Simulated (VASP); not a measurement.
Consider the following.

```
Be
1.0
    1.13335    -1.96302     0.00000
    1.13335     1.96302     0.00000
    0.00000     0.00000     3.55749
Be
2
Direct
  0.33333   0.66667   0.25000
  0.66667   0.33333   0.75000
```

Method: PBE GGA, VASP's PBE PAW potentials (set 64) (plane waves; VASP). Settings: 480 eV cut-off, 24×24×12 Γ-centred mesh, first-order Methfessel-Paxton smearing of 0.10 eV, potentials Be.

Each row applies one change to this cell, which was relaxed at other settings and keeps the small stress of the first row; at a fixed cut-off the stress holds a Pulay part, so it need not integrate to ΔE exactly. Stress is in GPa, positive when the cell is compressed.

```tsv
change	ΔE (meV/atom)	σxx	σyy	σzz	largest shear component, with its sign (GPa)	largest force (eV/Å)
none	0.0	-0.08	-0.08	0.41	0.00	0.000
isotropic strain of +0.5 %	0.6	-1.78	-1.78	-1.58	0.00	0.000
isotropic strain of -0.5 %	0.8	1.73	1.73	2.51	0.00	0.000
isotropic strain of +1.0 %	2.5	-3.40	-3.40	-3.47	0.00	0.000
isotropic strain of -1.0 %	3.0	3.63	3.63	4.73	0.00	0.000
isotropic strain of +1.5 %	5.7	-4.92	-4.92	-5.26	0.00	0.000
isotropic strain of -1.5 %	6.6	5.64	5.64	7.08	0.00	0.000
isotropic strain of +2.0 %	10.2	-6.37	-6.37	-6.95	0.00	0.000
isotropic strain of -2.0 %	11.8	7.76	7.76	9.55	0.00	0.000
isotropic strain of +2.5 %	15.8	-7.73	-7.73	-8.55	0.00	0.000
isotropic strain of -2.5 %	18.6	10.00	10.00	12.15	0.00	0.000
isotropic strain of +3.0 %	22.6	-9.02	-9.02	-10.05	0.00	0.000
isotropic strain of -3.0 %	27.0	12.36	12.36	14.89	0.00	0.000
```

Failed runs are left out, and only isotropic strains are shown.

The compound is Be in the hcp structure.
